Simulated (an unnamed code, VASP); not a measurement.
# Cross-check of ZnGa3N3O between VASP and the unnamed code, part 2 of 2

One calculation is typed for both programs; each brings its own data sets. How far apart do they land? The cell is generated by rule, not measured, and may not be a known phase. The cell is taken from a series of runs on this material, whose earlier steps may have relaxed, scaled, displaced or heated it; both programs get it as it stands.

VASP 6.6.1 and the unnamed code.

So far: Set-up; VASP: relaxation of cell and atoms, PBEsol, pair 1.

The structure was built from a prototype and need not be the compound's stable phase.

## (3) the unnamed code: relaxation of cell and atoms, PBEsol, pair 1

Level of this step: the unnamed code beside VASP: Kohn-Sham DFT, plane waves, PBEsol (unnamed code).

The unnamed code runs on its default PAW (the set named soft_2) files.

The same cell, functional, mesh and smearing now go to the unnamed code, which takes its cutoff from its data sets.

File input.yaml:

```yaml
crystal:
  lattice:
    - [3.219139659, 0.0, 0.0]
    - [-1.6095698295, 2.787856723, 0.0]
    - [0.0, 0.0, 10.5040189014]
  atoms:
    - { symbol: Ga, position: [0.3333333333, 0.6666666667, 0.00638924] }
    - { symbol: Ga, position: [0.6666666667, 0.3333333333, 0.2544664803] }
    - { symbol: Ga, position: [0.3333333333, 0.6666666667, 0.5026909217] }
    - { symbol: "N", position: [0.3333333333, 0.6666666667, 0.1882650765] }
    - { symbol: "N", position: [0.6666666667, 0.3333333333, 0.4359591711] }
    - { symbol: "N", position: [0.3333333333, 0.6666666667, 0.6853812332] }
    - { symbol: O, position: [0.6666666667, 0.3333333333, 0.9513378806] }
    - { symbol: Zn, position: [0.6666666667, 0.3333333333, 0.7255099967] }
kpoints:
  mp_grid: { grid: [12, 12, 4] }
hamiltonian:
  xc: pbesol
scf:
  occupations: { method: methfessel_paxton, width: 0.2 }
output:
  forces: true
  stress: true
  eigenvalues: true
  write_density: true
  write_potential: true
  elf: true
  volumetric_format: npy
relax:
  adjacent_minimum: "off"
  f_tol: 0.001
  max_steps: 60
  cell: { stress_tol: 0.01 }
```

The run is started by

```sh
> dft run input.yaml --threads 8 --pin off --max-ram 14336MiB --backend cpu --events-out ev --progress --plain --runs-dir out
```

Numbers of over 12 decimals in the logs are rounded to 6 here.

Log:

```text
Engine: dft, x86_64-unknown-linux-gnu
Pseudopotentials: kind: paw
Pseudopotential: Ga, paw, valence charge 13, recommended cutoff 420 eV (normal), Ga.paw
Pseudopotential: N, paw, valence charge 5, recommended cutoff 420 eV (normal), N.paw
Pseudopotential: O, paw, valence charge 6, recommended cutoff 420 eV (normal), O.paw
Pseudopotential: Zn, paw, valence charge 12, recommended cutoff 420 eV (normal), Zn.paw
Functional definition: PBEsol
  exchange = pbesol_x
  correlation = pbesol_c
Crystal: 8 atoms, lattice volume = 94.268 Å³
Basis set: ecut = 420 eV, 1895 PW (Γ), exchange–correlation on 48×48×144 points (8 copies of the dense FFT grid, shifted against one another)
Bands: 44, of which v1, the nominal top of the filled ones, is band 36 counted from 1 (35 counted from 0)
Symmetry: 6 space group operations
Space group: P3m1 (ITA 156), of the structure as read, at distance tolerance 4.6e-5 Å
k-points: 69 of 576 (time reversal used)
Non-local potential: Ga, projectors of the file, l = 0: 2, l = 1: 2, l = 2: 3, l = 3: 1
Non-local potential: N, projectors of the file, l = 0: 2, l = 1: 2, l = 2: 1
Non-local potential: O, projectors of the file, l = 0: 2, l = 1: 2, l = 2: 1
Non-local potential: Zn, projectors of the file, l = 0: 2, l = 1: 2, l = 2: 3, l = 3: 1
PAW form: soft (Blöchl's): semilocal exchange-correlation on the pseudo side does not see the compensation charge
PAW frozen core: Ga, regenerated for the run's functional, and the local potential with it (the file was generated under x = pbe(κ = 0.804, μ = 0.219515), c = pbe(β = 0.066725))
PAW frozen core: N, regenerated for the run's functional, and the local potential with it (the file was generated under x = pbe(κ = 0.804, μ = 0.219515), c = pbe(β = 0.066725))
PAW frozen core: O, regenerated for the run's functional, and the local potential with it (the file was generated under x = pbe(κ = 0.804, μ = 0.219515), c = pbe(β = 0.066725))
PAW frozen core: Zn, regenerated for the run's functional, and the local potential with it (the file was generated under x = pbe(κ = 0.804, μ = 0.219515), c = pbe(β = 0.066725))
PAW one-centre angular grid: Ga, 590 points (default); XC on 64 Gauss nodes
PAW one-centre angular grid: N, 110 points (default); XC on 64 Gauss nodes
PAW one-centre angular grid: O, 110 points (default); XC on 64 Gauss nodes
PAW one-centre angular grid: Zn, 590 points (default); XC on 64 Gauss nodes
Initial density: superposition of atomic densities (neutral atoms: chi_scale 0, normalization atom), corrected by the library's trained network
Initial wavefunctions: pseudopotential atomic-orbital guess
Functional: x = pbesol(κ = 0.804, μ = 0.123457), c = pbesol(β = 0.046)
SCF iter   1: F=—  HF=-16209.336594 eV  |F-HF|=—  |Δ(HF+E_count)|=         —  Δρ=1.39e-2  dr2=1.80e-1  ethr=1.77e-3  ⟨swp⟩=5.7  Hψ=10996  notcnv=0
preconditioner: auto → LDOS  [metal: Δε(μ)=0.013 eV  Ē_g=15.269 eV  σ=0.200 eV  W_gap=0.05  n_scr=38 (ndim 8)  ℏωp=32.5 eV  f_vac=0.016  D(μ)=1.42/eV (n_scr^D=4)  β→1.0]
SCF iter   2: F=—  HF=-16209.340450 eV  |F-HF|=—  |Δ(HF+E_count)|=   3.86e-3  S|Δr|=    0.00e0  Δρ=1.47e-2  dr2=1.64e-1  ethr=2.51e-4  ⟨swp⟩=2.0  Hψ=6502  notcnv=0  defer=112
SCF iter   3: F=—  HF=-16209.288515 eV  |F-HF|=—  |Δ(HF+E_count)|=   5.19e-2  S|Δr|=    0.00e0  Δρ=1.84e-3  dr2=4.95e-3  ethr=2.28e-4  ⟨swp⟩=2.0  Hψ=4341  notcnv=0  defer=112
SCF iter   4: F=—  HF=-16209.288169 eV  |F-HF|=—  |Δ(HF+E_count)|=   3.46e-4  S|Δr|=    0.00e0  Δρ=8.64e-4  dr2=7.74e-4  ethr=6.87e-6  ⟨swp⟩=2.7  Hψ=5311  notcnv=0  defer=109
SCF iter   5: F=—  HF=-16209.288033 eV  |F-HF|=—  |Δ(HF+E_count)|=   1.36e-4  S|Δr|=    0.00e0  Δρ=3.62e-4  dr2=1.50e-4  ethr=1.08e-6  ⟨swp⟩=2.0  Hψ=4882  notcnv=0  defer=109
SCF iter   6: F=—  HF=-16209.287988 eV  |F-HF|=—  |Δ(HF+E_count)|=   4.46e-5  S|Δr|=    0.00e0  Δρ=2.03e-4  dr2=3.08e-5  ethr=2.08e-7  ⟨swp⟩=2.0  Hψ=5264  notcnv=0  defer=100
SCF iter   7: F=—  HF=-16209.287974 eV  |F-HF|=—  |Δ(HF+E_count)|=   1.48e-5  S|Δr|=    0.00e0  Δρ=1.13e-4  dr2=9.58e-6  ethr=4.28e-8  ⟨swp⟩=2.0  Hψ=4931  notcnv=0  defer=1
SCF iter   8: F=—  HF=-16209.287971 eV  |F-HF|=—  |Δ(HF+E_count)|=   2.92e-6  S|Δr|=    0.00e0  Δρ=2.39e-5  dr2=5.62e-7  ethr=1.33e-8  ⟨swp⟩=2.0  Hψ=4820  notcnv=0  defer=1
SCF iter   9: F=-16209.287970 eV  HF=-16209.287971 eV  |F-HF|=3.37e-8  |Δ(HF+E_count)|=   9.15e-8  S|Δr|=    0.00e0  Δρ=8.18e-6  dr2=5.24e-8  ethr=1.39e-10  ⟨swp⟩=13.5  Hψ=21472  notcnv=0
SCF 1 converged in 9 iterations: F = -16209.287970 eV  dr2 = 5.24e-8
  greatest PAW one-centre occupation: 0.996 electrons in one spin orbital (limit 2), on the Ga atom at site 0 (counted from 0), in its partial waves of l = 2
[...]
relax step   2: F+E_penalty+E_count = -16209.28797289 eV  Δ(F+E_penalty+E_count) = -2.421e-6 eV  max|allowed force component| = 2.433e-3 eV/Å  Δτ_max = 0.0002 Å  P = +0.003 GPa  Ω = 94.268 Å³  energy of the carried Pulay correction = +7.421e-7 eV  (5 SCF iters, dr2 threshold 1.32e-9 eV, accepted)
[...]
relax step   3: F+E_penalty+E_count = -16209.28798127 eV  Δ(F+E_penalty+E_count) = -8.380e-6 eV  max|allowed force component| = 8.266e-4 eV/Å  Δτ_max = 0.0004 Å  P = +0.001 GPa  Ω = 94.266 Å³  energy of the carried Pulay correction = +8.243e-6 eV  (7 SCF iters, dr2 threshold 3.70e-10 eV, accepted)
[...]
relax step   4: F+E_penalty+E_count = -16209.28798181 eV  Δ(F+E_penalty+E_count) = -5.407e-7 eV  max|allowed force component| = 8.304e-4 eV/Å  Δτ_max = 0.0000 Å  P = +0.001 GPa  Ω = 94.266 Å³  stress off target by 5.22e-3 GPa  SCF on the basis re-selected at this cell (its energy is not comparable with the rows above)  (6 SCF iters)
basis re-selected at this cell: Δ(F+E_penalty+E_count) = -5.407e-7 eV, ΔP = -0.000 GPa vs the last step (what re-selecting the basis moved, of the pressure what is left beyond the Pulay correction that the steps carried, after the strain that the cell walked since its last selection, with what the two solves' SCF thresholds leave and, on support functions, any second-order correction that the steps lacked; it is no m [...]
SCF converged after 6 iterations
Stability not checked: this state was not tested for a lower state beside it, because cold or Methfessel-Paxton smearing, or corrected tetrahedra, fill the levels in a way that the test cannot read (fill_not_monotonic; see scf.lower_state_search)
Free energy (F): -16209.287982 eV
Harris-Foulkes:  -16209.287982 eV  (|F-HF|=0.00e0)
Internal energy: -16209.281208 eV  (E = F + TS)
E sigma→0 (E₀):  -16209.286288 eV
Entropy (-TS):   -0.006774 eV (-0.847 meV/atom)
Fermi energy:    10.402952 eV
--- Per-component energies (eV) ---
  E_band       = -21.716374
  E_kinetic    = 1043.185239
  E_local      = -8013.323004  (includes V_loc(G=0)·N_el)
  E_nonlocal   = 2090.915787
  E_hartree    = 3573.120185
  E_xc         = -590.626228
  E_vxc        = -546.308847  (∫ρ·V_xc dr)
  E_paw        = -8170.617853  (= ΣΔE_a)
  E_vpaw       = -1742.428126  (= ΣTr[D̂ρ^β])
  E_aug_tail   = 0.002233  (compensation charges beyond the density's cutoff)
  E_ewald      = -6145.443441
  E_core_change = 3.505873  (= ΣΔE_core)
  E_smearing   = -0.006774  (= −TS)
  E_closure    = 0.000000  (closes the sum)
  Σ components = -16209.287982   (vs F -16209.287982, Δ=0.00e0)
--- Forces (eV/Å), atoms counted from 1 ---
  atom   1  Ga     0.00000000    -0.00000000     0.00000501
  atom   2  Ga    -0.00000000     0.00000000     0.00032113
  atom   3  Ga     0.00000000    -0.00000000     0.00083031
  atom   4  N      0.00000000    -0.00000000    -0.00038577
  atom   5  N     -0.00000000     0.00000000    -0.00055293
  atom   6  N      0.00000000    -0.00000000    -0.00044929
  atom   7  O      0.00000000    -0.00000000     0.00003860
  atom   8  Zn    -0.00000000     0.00000000     0.00019246
  max |Σ_I F_I| component: 4.82e-7 eV/Å
--- Stress (GPa, compression-positive) ---
        0.004043       0.000000       0.000000
       -0.000000       0.004043      -0.000000
        0.000000      -0.000000      -0.005222
  P = ⅓ Tr σ = 0.0010 GPa (0.010 kbar)
--- Band table (eV; the first three rows and the last of 69) ---
  k-point 0: bands = [... 32 lower, 8.5732, 8.5732, 9.0252, 10.7906, 10.7906, 11.8121, 12.6570, 14.0407, ... 4 higher]
  k-point 1: bands = [... 32 lower, 8.5745, 8.5745, 9.4920, 10.7908, 10.7908, 11.6647, 12.6289, 14.1007, ... 4 higher]
  k-point 2: bands = [... 32 lower, 8.5756, 8.5756, 9.8288, 10.7908, 10.7908, 11.4867, 12.6081, 14.1539, ... 4 higher]
  k-point 68: bands = [... 32 lower, 6.0230, 6.9347, 6.9987, 8.1058, 13.6008, 13.9935, 15.1809, 15.4696, ... 4 higher]
--- Relaxed structure (3 steps of the walk, 3 accepted, 1 SCFs on fresh bases) ---
  F+E_penalty+E_count = -16209.28798181 eV   max|allowed force component| = 8.304e-4 eV/Å   (the final SCF, on the basis selected at the relaxed cell)
  cell:  # Å, volume = 94.2659 Å³
    - [3.219029, 0, 0]
    - [-1.609514, 2.787761, 0]
    - [0, 0, 10.504471]
  atoms:
    - { symbol: Ga, position: [0.333333, 0.666667, 0.00639279] }
    - { symbol: Ga, position: [0.666667, 0.333333, 0.254454] }
    - { symbol: Ga, position: [0.333333, 0.666667, 0.502683] }
    - { symbol: N, position: [0.333333, 0.666667, 0.188269] }
    - { symbol: N, position: [0.666667, 0.333333, 0.435958] }
    - { symbol: N, position: [0.333333, 0.666667, 0.685376] }
    - { symbol: O, position: [0.666667, 0.333333, 0.951298] }
    - { symbol: Zn, position: [0.666667, 0.333333, 0.725569] }
```

Run time: 8.2 s. Hardware: 8 threads of Intel Xeon 6975P-C (Granite Rapids), shared host; peak memory 0.75 GiB.

In the SCF lines HF is the Harris–Foulkes energy and dr2 the Hartree energy of the density residual, in eV; the loop may stop once dr2 is under the threshold and the program's other checks hold. Hψ counts applications of the Hamiltonian.

## (4) Comparison

Known differences besides the potentials themselves: the cutoff is 420 eV in the unnamed code and 600 eV in VASP; the unnamed code makes its cores anew for this functional, VASP keeps those of its PBE data sets; the unnamed code adds a Pulay correction to the stress that steers its cell, VASP none. Total energies have different zeros and are not compared.

Both answers:

```tsv
quantity	unnamed code	VASP	difference
volume (Å³)	94.27	94.25	+0.01 %
edge a after relaxation, in the typed setting (Å)	3.219	3.219	-0.01 %
edge c after relaxation, in the typed setting (Å)	10.505	10.500	+0.04 %
```

## (5) VASP: relaxation of cell and atoms, PBEsol, pair 2

The relaxed volume is the usual yardstick between codes: in a stiff, nearly cubic crystal its relative difference is about their pressure difference at one cell divided by the bulk modulus.

File INCAR:

```
SYSTEM = ZnGa3N3O
PREC = Accurate
ENCUT = 600
EDIFF = 1E-07
NELM = 120
ISMEAR = 0
SIGMA = 0.1
LREAL = .FALSE.
ALGO = Normal
GGA = PS
NBANDS = 44
LORBIT = 11
LWAVE = .FALSE.
LCHARG = .FALSE.
ISIF = 3
IBRION = 2
NSW = 80
EDIFFG = -0.005
LASPH = .TRUE.
GGA_COMPAT = .FALSE.
NELMIN = 4
KPAR = 2
```

File POSCAR:

```
ZnGa3N3O
1.0
    3.2195900000      0.0000000000      0.0000000000
   -1.6097950000      2.7882470000      0.0000000000
    0.0000000000      0.0000000000     10.4927850000
Ga N O Zn
3 3 1 1
Direct
    0.3333332736      0.6666665471      0.0061894912
    0.6666667264      0.3333334529      0.2544049078
    0.3333332736      0.6666665471      0.5029675153
    0.3333332736      0.6666665471      0.1880464529
    0.6666667264      0.3333334529      0.4359457475
    0.3333332736      0.6666665471      0.6857468251
    0.6666667264      0.3333334529      0.9514938122
    0.6666667264      0.3333334529      0.7252051767
```

File KPOINTS:

```
Automatic mesh
0
Gamma
12 12 4
0 0 0
```

The projector-augmented-wave data sets are Ga_d, N, O and Zn (PBE family, release 64).

The run is started by

```sh
> mpirun -np 2 vasp_std
```

Log:

```text
[banner, memory and clock lines left out]
running    2 mpi-ranks, on    1 nodes
[...]
[... a notice as in an earlier step ...]

 LDA part: xc-table for (Slater+PW92), standard interpolation
 POSCAR, INCAR and KPOINTS ok, starting setup
[...]
entering main loop
       N       E                     dE             d eps       ncg     rms          rms(c)
DAV:   1     0.832821377014E+03    0.83282E+03   -0.36652E+04  6508   0.317E+03
DAV:   2     0.116646127434E+03   -0.71618E+03   -0.68764E+03  6192   0.752E+02
DAV:   3    -0.408331123605E+02   -0.15748E+03   -0.15310E+03  6916   0.244E+02
DAV:   4    -0.546347489802E+02   -0.13802E+02   -0.13646E+02  7888   0.740E+01
[...]
DAV:  16    -0.477163351104E+02    0.12634E-05   -0.16180E-05 10468   0.482E-02    0.106E-02
DAV:  17    -0.477163353929E+02   -0.28253E-06   -0.34595E-06  8392   0.226E-02    0.329E-03
DAV:  18    -0.477163353631E+02    0.29888E-07   -0.87584E-07  6648   0.104E-02
   1 F= -.47716335E+02 E0= -.47712046E+02  d E =-.477163E+02
[... from here on, the cycles between the ionic steps are left out ...]
   2 F= -.47716705E+02 E0= -.47712373E+02  d E =-.369531E-03
   3 F= -.47716705E+02 E0= -.47712375E+02  d E =-.370003E-03
   4 F= -.47716893E+02 E0= -.47712547E+02  d E =-.187596E-03
   5 F= -.47716883E+02 E0= -.47712534E+02  d E =-.178076E-03
   6 F= -.47716884E+02 E0= -.47712534E+02  d E =-.178966E-03
   7 F= -.47716917E+02 E0= -.47712560E+02  d E =-.326522E-04
   8 F= -.47716918E+02 E0= -.47712559E+02  d E =-.335822E-04
   9 F= -.47716926E+02 E0= -.47712569E+02  d E =-.827494E-05
 trial-energy change:   -0.000008  1 .order   -0.000008   -0.000027    0.000011
 step:   0.7806(harm=  0.7806)  dis= 0.00047  next Energy=   -47.716927 (dE=-0.957E-05)
 reached required accuracy - stopping structural energy minimisation
```

OUTCAR, selected parts (step 5):

```text
  Total        0.0154178      0.0154179      0.0145865      0.0000000      0.0000000      0.0000000
  in kB        0.2621330      0.2621330      0.2479984      0.0000000      0.0000000      0.0000000
  external PRESSURE =       0.2574215 kB  Pullay stress =       0.0000000 kB

 POSITION                                       TOTAL-FORCE (eV/Angst)
 -----------------------------------------------------------------------------------
      0.00000      1.85877      0.06759        -0.000000     -0.000000     -0.004722
      1.60974      0.92939      2.67151        -0.000000      0.000000     -0.000179
      0.00000      1.85877      5.27702         0.000000      0.000000     -0.000292
      0.00000      1.85877      1.97617         0.000000     -0.000000      0.001463
      1.60974      0.92939      4.57597        -0.000000      0.000000      0.001825
      0.00000      1.85877      7.19346        -0.000000     -0.000000      0.001994
      1.60974      0.92939      9.98422         0.000000      0.000000      0.001138
      1.60974      0.92939      7.62173        -0.000000      0.000000     -0.001227
 -----------------------------------------------------------------------------------
    total drift:                                0.000004     -0.000142     -0.000427

  FREE ENERGIE OF THE ION-ELECTRON SYSTEM (eV)
  ---------------------------------------------------
  free  energy   TOTEN  =       -47.7169261893 eV

  energy  without entropy=      -47.7082119998  energy(sigma->0) =      -47.71256909

[... 2 parts as in an earlier step ...]

[... 2 further parts left out ...]
[key lines of the parts left out:]
E-fermi :   5.7006
```

## (6) the unnamed code: relaxation of cell and atoms, PBEsol, pair 2

The same cell, functional, mesh and smearing now go to the unnamed code, which takes its cutoff from its data sets.

The cell is taken from a series of runs on this material, whose earlier steps may have relaxed, scaled, displaced or heated it; both programs get it as it stands.

File input.yaml:

```yaml
crystal:
  lattice:
    - [3.2195901459, 0.0, 0.0]
    - [-1.609795073, 2.7882468561, 0.0]
    - [0.0, 0.0, 10.4927846475]
  atoms:
    - { symbol: Ga, position: [0.3333333333, 0.6666666667, 0.0061894689] }
    - { symbol: Ga, position: [0.6666666667, 0.3333333333, 0.2544049095] }
    - { symbol: Ga, position: [0.3333333333, 0.6666666667, 0.5029675037] }
    - { symbol: "N", position: [0.3333333333, 0.6666666667, 0.1880464432] }
    - { symbol: "N", position: [0.6666666667, 0.3333333333, 0.4359457715] }
    - { symbol: "N", position: [0.3333333333, 0.6666666667, 0.6857468465] }
    - { symbol: O, position: [0.6666666667, 0.3333333333, 0.951493831] }
    - { symbol: Zn, position: [0.6666666667, 0.3333333333, 0.7252052257] }
kpoints:
  mp_grid: { grid: [12, 12, 4] }
hamiltonian:
  xc: pbesol
scf:
  occupations: { method: gaussian, width: 0.1 }
output:
  forces: true
  stress: true
  eigenvalues: true
relax:
  adjacent_minimum: "off"
  f_tol: 0.005
  max_steps: 80
  cell: { stress_tol: 0.05 }
```

The run is started by

```sh
> dft run input.yaml --threads 8 --pin off --max-ram 14336MiB --backend cpu --events-out ev --progress --plain --runs-dir out
```

Log:

```text
[...]
Crystal: 8 atoms, lattice volume = 94.194 Å³
Basis set: ecut = 420 eV, 1895 PW (Γ), exchange–correlation on 48×48×144 points (8 copies of the dense FFT grid, shifted against one another)
Bands: 44, of which v1, the nominal top of the filled ones, is band 36 counted from 1 (35 counted from 0)
Symmetry: 6 space group operations
[...]
k-points: 69 of 576 (time reversal used)
[...]
atoms:
    - { symbol: Ga, position: [0.333333, 0.666667, 0.00638924] }
    - { symbol: Ga, position: [0.666667, 0.333333, 0.254466] }
    - { symbol: Ga, position: [0.333333, 0.666667, 0.502691] }
    - { symbol: N, position: [0.333333, 0.666667, 0.188265] }
    - { symbol: N, position: [0.666667, 0.333333, 0.435959] }
    - { symbol: N, position: [0.333333, 0.666667, 0.685381] }
    - { symbol: O, position: [0.666667, 0.333333, 0.951338] }
    - { symbol: Zn, position: [0.666667, 0.333333, 0.725510] }
[key lines of the parts left out:]
SCF converged after 6 iterations
Free energy (F): -16209.289067 eV
Fermi energy:    10.398318 eV
P = ⅓ Tr σ = 0.0029 GPa (0.029 kbar)
```

Wall time 9.6 s (8 threads of Intel Xeon 6975P-C (Granite Rapids), shared host); peak memory 0.75 GiB.

## (7) Comparison

Both answers:

```tsv
quantity	unnamed code	VASP	difference
volume (Å³)	94.27	94.24	+0.04 %
edge a after relaxation, in the typed setting (Å)	3.219	3.220	-0.01 %
edge c after relaxation, in the typed setting (Å)	10.504	10.498	+0.06 %
```

## (8) Outcome

```
difference in edge c after relaxation, in the typed setting (relaxation of cell and atoms, PBEsol, pair 1) : 0.039 %
difference in edge c after relaxation, in the typed setting (relaxation of cell and atoms, PBEsol, pair 2) : 0.057 %
```

The difference in edge c after relaxation, in the typed setting is 0.057 % (relaxation of cell and atoms, PBEsol, pair 2), within the 1.2 % picked in this series as the mark of a large difference, as far as the stopping tolerances let one tell. 1 further pair of this series is not shown here. How closely two codes agree says nothing of how well the functional describes the real material.

[Lines on the potential files, build, host, timing and source positions are cut from VASP's logs without a mark.]

[Logs are printed without paths, hosts, clocks, repeated set-up lines and the standing remarks that a program may print on its own settings, such as how far it seeks lower states.]

[Hosts, paths, dates, database ids (printed as entryN), source tags and the programs' standing remarks are cut or masked in the printed files.]

[VASP runs that did not converge can be left out without a line of their own.]
